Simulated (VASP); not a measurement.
Output of a VASP run:

**OUTCAR**
```
 ion  position               nearest neighbor table
   1  0.500  0.500  0.500-   2 2.75   2 2.75   2 2.75   2 2.75   2 2.75   2 2.75   2 2.75   2 2.75
  LATTYP: Found a simple cubic cell.
 ALAT       =     3.1793000000
 Subroutine PRICEL returns:
 Original cell was already a primitive cell.
 Subroutine GETGRP returns: Found 48 space group operations
The static configuration has the point symmetry O_h .
The dynamic configuration has the point symmetry O_h .
 Subroutine INISYM returns: Found 48 space group operations
 Subroutine IBZKPT returns following result:
 Found     56 irreducible k-points:

 Following reciprocal coordinates:
            Coordinates               Weight
  0.000000  0.000000  0.000000      1.000000
  0.100000  0.000000  0.000000      6.000000
  0.200000  0.000000  0.000000      6.000000
  0.300000  0.000000  0.000000      6.000000
  0.400000  0.000000  0.000000      6.000000
  0.500000  0.000000  0.000000      3.000000
  0.100000  0.100000  0.000000     12.000000
  0.200000  0.100000  0.000000     24.000000
  0.300000  0.100000  0.000000     24.000000
  0.400000  0.100000  0.000000     24.000000
  0.500000  0.100000  0.000000     12.000000
  0.200000  0.200000  0.000000     12.000000
  0.300000  0.200000  0.000000     24.000000
  0.400000  0.200000  0.000000     24.000000
  0.500000  0.200000  0.000000     12.000000
  0.300000  0.300000  0.000000     12.000000
  0.400000  0.300000  0.000000     24.000000
  0.500000  0.300000  0.000000     12.000000
  0.400000  0.400000  0.000000     12.000000
  0.500000  0.400000  0.000000     12.000000
  0.500000  0.500000  0.000000      3.000000
  0.100000  0.100000  0.100000      8.000000
  0.200000  0.100000  0.100000     24.000000
  0.300000  0.100000  0.100000     24.000000
  0.400000  0.100000  0.100000     24.000000
  0.500000  0.100000  0.100000     12.000000
  0.200000  0.200000  0.100000     24.000000
  0.300000  0.200000  0.100000     48.000000
  0.400000  0.200000  0.100000     48.000000
  0.500000  0.200000  0.100000     24.000000
  0.300000  0.300000  0.100000     24.000000
  0.400000  0.300000  0.100000     48.000000
  0.500000  0.300000  0.100000     24.000000
  0.400000  0.400000  0.100000     24.000000
  0.500000  0.400000  0.100000     24.000000
  0.500000  0.500000  0.100000      6.000000
  0.200000  0.200000  0.200000      8.000000
  0.300000  0.200000  0.200000     24.000000
  0.400000  0.200000  0.200000     24.000000
  0.500000  0.200000  0.200000     12.000000
   k-points           NKPTS =     56   k-points in BZ     NKDIM =     56   number of bands    NBANDS=     15
   number of dos      NEDOS =    301   number of ions     NIONS =      2
   total plane-waves  NPLWV =  13824
   dimension x,y,z NGX =    24 NGY =   24 NGZ =   24
   dimension x,y,z NGXF=    48 NGYF=   48 NGZF=   48
   ions per type =               1   1
   PREC   = accura    normal or accurate (medium, high low for compatibility)
   ISTART =      0    job   : 0-new  1-cont  2-samecut
   ICHARG =      2    charge: 1-file 2-atom 10-const
   ISPIN  =      1    spin polarized calculation?
   LNONCOLLINEAR =      F non collinear calculations
   LSORBIT =      F    spin-orbit coupling
   INIWAV =      1    electr: 0-lowe 1-rand  2-diag
   ENCUT  =  400.0 eV  29.40 Ry    5.42 a.u.   5.18  5.18  5.18*2*pi/ulx,y,z
   NELM   =    100;   NELMIN=  2; NELMDL= -5     # of ELM steps
   EDIFF  = 0.1E-05   stopping-criterion for ELM
   LREAL  =      F    real-space projection
   NLSPLINE    = F    spline interpolate recip. space projectors
   LMAXMIX     =    6 max onsite mixed and CHGCAR
   VOSKOWN=      0    Vosko Wilk Nusair interpolation
   EDIFFG = -.1E-01   stopping-criterion for IOM
   NSW    =     60    number of steps for IOM
   NBLOCK =      1;   KBLOCK =     60    inner block; outer block
   IBRION =      2    ionic relax: 0-MD 1-quasi-New 2-CG
   NFREE  =      1    steps in history (QN), initial steepest desc. (CG)
...
```

**OSZICAR**
```
...
DAV:  10    -0.168427299967E+02    0.50453E-02   -0.22610E-02  2191   0.153E+00    0.170E-01
DAV:  11    -0.168427174618E+02    0.12535E-04   -0.67605E-04  1807   0.268E-01    0.112E-01
DAV:  12    -0.168425071534E+02    0.21031E-03   -0.12997E-03  2448   0.301E-01    0.144E-02
DAV:  13    -0.168425066951E+02    0.45831E-06   -0.20628E-05  1821   0.506E-02    0.558E-03
DAV:  14    -0.168425066263E+02    0.68786E-07   -0.33344E-06  1717   0.195E-02
   1 F= -.16842507E+02 E0= -.16842793E+02  d E =-.168425E+02
       N       E                     dE             d eps       ncg     rms          rms(c)
DAV:   1    -0.194923908859E+02   -0.26499E+01   -0.67084E+01  1771   0.100E+02    0.143E+01
DAV:   2    -0.169210649325E+02    0.25713E+01   -0.83703E+00  1764   0.322E+01    0.428E+00
DAV:   3    -0.168351878117E+02    0.85877E-01   -0.31798E+00  2443   0.169E+01    0.335E+00
DAV:   4    -0.167168356540E+02    0.11835E+00   -0.87980E-01  2143   0.820E+00    0.117E+00
DAV:   5    -0.167461346046E+02   -0.29299E-01   -0.53185E-02  2353   0.157E+00    0.592E-01
DAV:   6    -0.167656137400E+02   -0.19479E-01   -0.31334E-02  2681   0.686E-01    0.490E-01
DAV:   7    -0.167734746884E+02   -0.78609E-02   -0.12079E-02  2182   0.934E-01    0.109E-01
DAV:   8    -0.167738911149E+02   -0.41643E-03   -0.37527E-03  2348   0.268E-01    0.856E-02
DAV:   9    -0.167739835729E+02   -0.92458E-04   -0.41237E-04  1988   0.192E-01    0.145E-02
DAV:  10    -0.167739854035E+02   -0.18306E-05   -0.31675E-05  2444   0.325E-02    0.778E-03
DAV:  11    -0.167739854703E+02   -0.66778E-07   -0.19318E-06  1393   0.154E-02
   2 F= -.16773985E+02 E0= -.16773946E+02  d E =0.685212E-01
       N       E                     dE             d eps       ncg     rms          rms(c)
DAV:   1    -0.180568397949E+02   -0.12829E+01   -0.28896E+01  1778   0.702E+01    0.875E+00
DAV:   2    -0.168854625586E+02    0.11714E+01   -0.45885E+00  1988   0.239E+01    0.233E+00
DAV:   3    -0.168483096010E+02    0.37153E-01   -0.73316E-01  1801   0.646E+00    0.156E+00
DAV:   4    -0.168424683040E+02    0.58413E-02   -0.17813E-01  2461   0.343E+00    0.881E-01
DAV:   5    -0.168587769580E+02   -0.16309E-01   -0.30235E-02  2721   0.135E+00    0.536E-01
DAV:   6    -0.168668752834E+02   -0.80983E-02   -0.89643E-03  2413   0.514E-01    0.340E-01
DAV:   7    -0.168702194878E+02   -0.33442E-02   -0.67230E-03  2681   0.515E-01    0.838E-02
DAV:   8    -0.168703108150E+02   -0.91327E-04   -0.28437E-04  2003   0.125E-01    0.234E-02
DAV:   9    -0.168703198722E+02   -0.90571E-05   -0.45415E-05  2481   0.470E-02    0.368E-03
DAV:  10    -0.168703196202E+02    0.25202E-06   -0.17398E-06  1217   0.127E-02
   3 F= -.16870320E+02 E0= -.16870620E+02  d E =-.278130E-01
       N       E                     dE             d eps       ncg     rms          rms(c)
DAV:   1    -0.168704797333E+02   -0.15986E-03   -0.34545E-03  1806   0.741E-01    0.972E-02
DAV:   2    -0.168703336771E+02    0.14606E-03   -0.52079E-04  1923   0.257E-01    0.250E-02
DAV:   3    -0.168703272597E+02    0.64174E-05   -0.73689E-05  2322   0.671E-02    0.111E-02
DAV:   4    -0.168703285562E+02   -0.12965E-05   -0.93145E-06  2346   0.213E-02    0.732E-03
DAV:   5    -0.168703299371E+02   -0.13809E-05   -0.24627E-06  1640   0.142E-02    0.398E-03
DAV:   6    -0.168703316623E+02   -0.17252E-05   -0.36276E-06  1791   0.980E-03    0.312E-03
DAV:   7    -0.168703317977E+02   -0.13540E-06   -0.34731E-07   847   0.634E-03
   4 F= -.16870332E+02 E0= -.16870631E+02  d E =-.278252E-01
```

### OUTCAR
```
------------------------ aborting loop because EDIFF is reached ----------------------------------------
  FORCE on cell =-STRESS in cart. coord.  units (eV):
  Direction    XX          YY          ZZ          XY          YZ          ZX
  --------------------------------------------------------------------------------------
  Total       -0.0009002     -0.0009002     -0.0009002      0.0000000     -0.0000000      0.0000000
  in kB       -0.0466196     -0.0466196     -0.0466196      0.0000000     -0.0000000      0.0000000
  external PRESSURE =      -0.0466196 kB  Pullay stress =       0.0000000 kB
  volume of cell :       30.94
      direct lattice vectors                 reciprocal lattice vectors
     3.139280403 -0.000000000 -0.000000000     0.318544339 -0.000000000  0.000000000
     0.000000000  3.139280403  0.000000000     0.000000000  0.318544339 -0.000000000
    -0.000000000  0.000000000  3.139280403     0.000000000 -0.000000000  0.318544339
  FREE ENERGIE OF THE ION-ELECTRON SYSTEM (eV)
  ---------------------------------------------------
  free  energy   TOTEN  =       -16.8703317977 eV

  energy  without entropy=      -16.8712303897  energy(sigma->0) =      -16.87063133

 reached required accuracy - stopping structural energy minimisation
```
(Selected blocks of OUTCAR.)

**POSCAR**
```
TiPt
1
    3.1793000000     0.0000000000     0.0000000000
    0.0000000000     3.1793000000     0.0000000000
    0.0000000000     0.0000000000     3.1793000000
Ti Pt
1 1
Direct
  0.5000000000   0.5000000000   0.5000000000
  0.0000000000   0.0000000000   0.0000000000
```

Reconstruct the remaining input files.

Several could match; the one computed here: the input of the run itself, PBEsol GGA, plane waves, VASP's PBE PAW potentials (set 64).

KPOINTS:
```
Automatic mesh
0
Gamma
10 10 10
0 0 0
```

### INCAR
```
SYSTEM=TiPt
PREC=Accurate; ENCUT=400; LREAL=.FALSE.
LASPH=.TRUE.
EDIFF=1E-6; NELM=100; ALGO=Normal
LMAXMIX=6
ISMEAR=1; SIGMA=0.1
GGA=PS
IBRION=2; NSW=60; ISIF=3
EDIFFG=-0.01
LWAVE=.FALSE.; LCHARG=.FALSE.
```

POTCAR, in this order: Ti_sv Pt (PBE.64 set). Program: vasp_std.

Energy and stress use the plane-wave basis of the starting cell.

The structure comes from a computed database's TiPt entry (Pm-3m); how it stands against other phases isn't given here. This run relaxes it. Symmetry was kept, so distortions that lower it aren't found.
